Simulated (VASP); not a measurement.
Data:

```xyz
6
Lattice="5.3570 0.0000 0.0000 -2.6785 4.6393 0.0000 0.0000 0.0000 3.1058" Properties=species:S:1:pos:R:3 pbc="T T T"
Y      0.0000     0.0000     1.5529
B      2.6785     1.5464     1.5529
B      0.0000     3.0929     1.5529
Rh    -1.3392     2.3196     0.0000
Rh     2.6785     0.0000     0.0000
Rh     1.3392     2.3196     0.0000
```

The numbers are results of PBEsol GGA, VASP's PBE PAW potentials (set 64) (plane waves; VASP 6.6.1), not measurements. Numerical set-up: 520 eV cut-off, 8×8×11 Γ-centred mesh, tetrahedra with Blöchl corrections, potentials Y_sv B Rh_pv.

Task: Tabulate the total density of states (states/eV per cell) against energy (eV; zero at the valence-band maximum or, without a gap, the Fermi level).

Result: 
```
E (eV)  DOS (states/eV)
------  ---------------
-9.95              0.57
-9.39              0.94
-8.84              1.54
-8.28              2.77
-7.73              0.63
-7.17              0.18
-6.62              0.79
-6.06              1.79
-5.51              5.54
-4.95              4.31
-4.40              6.66
-3.84              6.41
-3.29              5.04
-2.62              5.26
-2.07              9.83
-1.51              6.98
-0.96              2.73
-0.40              2.17
0.15               2.13
0.71               2.29
1.26               3.15
1.82               4.68
2.37               2.54
2.93               1.39
3.48               1.14
```
Within 2 eV below the Fermi level the largest weight inside VASP's projection spheres is Rh d.

The structure comes from a computed database's YB2Rh3 entry (P6/mmm); how it stands against other phases isn't given here. It was relaxed first.
